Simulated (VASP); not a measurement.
Calculation: RPBE GGA, VASP's PBE PAW potentials (set 64) (plane waves; VASP).

VASP input:

File POSCAR:
```
Ag
1
    0.0000000000     2.1060932051     2.1060932051
    2.1060932051     0.0000000000     2.1060932051
    2.1060932051     2.1060932051     0.0000000000
Ag
1
Direct
  0.0000000000   0.0000000000   0.0000000000
```

INCAR:
```
SYSTEM = Ag
PREC = Accurate
ENCUT = 520
EDIFF = 1E-7
NELM = 100
ALGO = Normal
LREAL = .FALSE.
LASPH = .TRUE.
ISMEAR = 0
SIGMA = 0.05
GGA = RP
LMAXMIX = 4
LWAVE = .FALSE.
LCHARG = .FALSE.
LORBIT = 11
ICHARG = 11
```

File KPOINTS:
```
k-points along high-symmetry lines
15
Line-mode
Reciprocal
  0.000000   0.000000   0.000000 ! GAMMA
  0.500000   0.000000   0.500000 ! X

  0.500000   0.000000   0.500000 ! X
  0.625000   0.250000   0.625000 ! U

  0.375000   0.375000   0.750000 ! K
  0.000000   0.000000   0.000000 ! GAMMA

  0.000000   0.000000   0.000000 ! GAMMA
  0.500000   0.500000   0.500000 ! L

  0.500000   0.500000   0.500000 ! L
  0.500000   0.250000   0.750000 ! W

  0.500000   0.250000   0.750000 ! W
  0.500000   0.000000   0.500000 ! X
```

POTCAR, in this order: Ag (PBE.64 set). Program: vasp_std. Read from the step before: CHGCAR.

The run wrote:

**OUTCAR**
```
 ion  position               nearest neighbor table
   1  0.000  0.000  0.000-
  LATTYP: Found a face centered cubic cell.
 ALAT       =     4.2121864102
 Subroutine PRICEL returns:
 Original cell was already a primitive cell.
 Subroutine GETGRP returns: Found 48 space group operations
The static configuration has the point symmetry O_h .
The dynamic configuration has the point symmetry O_h .
 Subroutine INISYM returns: Found 48 space group operations
   k-points           NKPTS =     90   k-points in BZ     NKDIM =     90   number of bands    NBANDS=      9
   number of dos      NEDOS =    301   number of ions     NIONS =      1
   total plane-waves  NPLWV =  13824
   dimension x,y,z NGX =    24 NGY =   24 NGZ =   24
   dimension x,y,z NGXF=    48 NGYF=   48 NGZF=   48
   ions per type =               1
   PREC   = accura    normal or accurate (medium, high low for compatibility)
   ISTART =      0    job   : 0-new  1-cont  2-samecut
   ICHARG =     11    charge: 1-file 2-atom 10-const
   ISPIN  =      1    spin polarized calculation?
   LNONCOLLINEAR =      F non collinear calculations
   LSORBIT =      F    spin-orbit coupling
   INIWAV =      1    electr: 0-lowe 1-rand  2-diag
   ENCUT  =  520.0 eV  38.22 Ry    6.18 a.u.   5.54  5.54  5.54*2*pi/ulx,y,z
   NELM   =    100;   NELMIN=  2; NELMDL= -5     # of ELM steps
   EDIFF  = 0.1E-06   stopping-criterion for ELM
   LREAL  =      F    real-space projection
   NLSPLINE    = F    spline interpolate recip. space projectors
   LMAXMIX     =    4 max onsite mixed and CHGCAR
   VOSKOWN=      0    Vosko Wilk Nusair interpolation
   EDIFFG = 0.1E-05   stopping-criterion for IOM
   NSW    =      0    number of steps for IOM
   NBLOCK =      1;   KBLOCK =      1    inner block; outer block
   IBRION =     -1    ionic relax: 0-MD 1-quasi-New 2-CG
   NFREE  =      0    steps in history (QN), initial steepest desc. (CG)
   ISIF   =      2    stress and relaxation
   ISYM   =      2    0-nonsym 1-usesym 2-fastsym
   TEIN   =    0.0    initial temperature
   TEBEG  =    0.0;   TEEND  =   0.0 temperature during run
   SMASS  =  -3.00    Nose mass-parameter (am)
...
```

OSZICAR:
```
       N       E                     dE             d eps       ncg     rms          rms(c)
DAV:   1     0.452427105793E+02    0.45243E+02   -0.56830E+03  1700   0.108E+03
DAV:   2    -0.236462327892E+01   -0.47607E+02   -0.45113E+02  1677   0.207E+02
DAV:   3    -0.272033745275E+01   -0.35571E+00   -0.35562E+00  1939   0.216E+01
DAV:   4    -0.272099896504E+01   -0.66151E-03   -0.66150E-03  1853   0.876E-01
DAV:   5    -0.272100395638E+01   -0.49913E-05   -0.49908E-05  1921   0.667E-02
DAV:   6    -0.272100400754E+01   -0.51156E-07   -0.52076E-07  1887   0.583E-03
   1 F= -.27210040E+01 E0= -.27207931E+01  d E =-.421790E-03
```

**OUTCAR**
```
 val. band max:        8.5520747474   @ k =   0.2946   0.2946   0.5893

 cond. band min:       8.6150398900   @ k =   0.5000   0.4107   0.5893



 k-point     1 :       0.0000    0.0000    0.0000
  band No.  band energies     occupation
      1       0.2832      2.00000
      2       2.8529      2.00000
      3       2.8529      2.00000
      4       2.8529      2.00000
      5       3.7245      2.00000
      6       3.7245      2.00000
      7      23.1530      0.00000
      8      26.2353      0.00000
      9      26.2353      0.00000

 k-point     2 :       0.0357    0.0000    0.0357
  band No.  band energies     occupation
      1       0.3329      2.00000
      2       2.8352      2.00000
      3       2.8696      2.00000
      4       2.8696      2.00000
      5       3.7068      2.00000
      6       3.7322      2.00000
      7      23.1571      0.00000
      8      26.0141      0.00000
      9      26.0758      0.00000

 k-point     3 :       0.0714    0.0000    0.0714
  band No.  band energies     occupation
      1       0.4804      2.00000
      2       2.7831      2.00000
      3       2.9193      2.00000
      4       2.9193      2.00000
      5       3.6564      2.00000
      6       3.7549      2.00000
      7      23.1690      0.00000
      8      25.4971      0.00000
      9      25.6155      0.00000

 k-point     4 :       0.1071    0.0000    0.1071
  band No.  band energies     occupation
      1       0.7192      2.00000
      2       2.7004      2.00000
      3       3.0012      2.00000
      4       3.0012      2.00000
      5       3.5822      2.00000
      6       3.7917      2.00000
      7      23.1883      0.00000
      8      24.9052      0.00000
      9      24.9135      0.00000

 k-point     5 :       0.1429    0.0000    0.1429
  band No.  band energies     occupation
      1       1.0345      2.00000
      2       2.5921      2.00000
      3       3.1132      2.00000
      4       3.1132      2.00000
...
```

The density is held fixed in this step, so its total energy and stress have no physical meaning. Silver is a metal: the "val. band max" and "cond. band min" are only the highest level filled and the lowest left empty when the electrons are spread over the k-points of the path alone. The space between them is no band gap, and they don't mark the true Fermi level, which has to come from the self-consistent run on a uniform mesh.

The compound is Ag in the fcc structure. It was relaxed first, which changed the volume by +9 %.
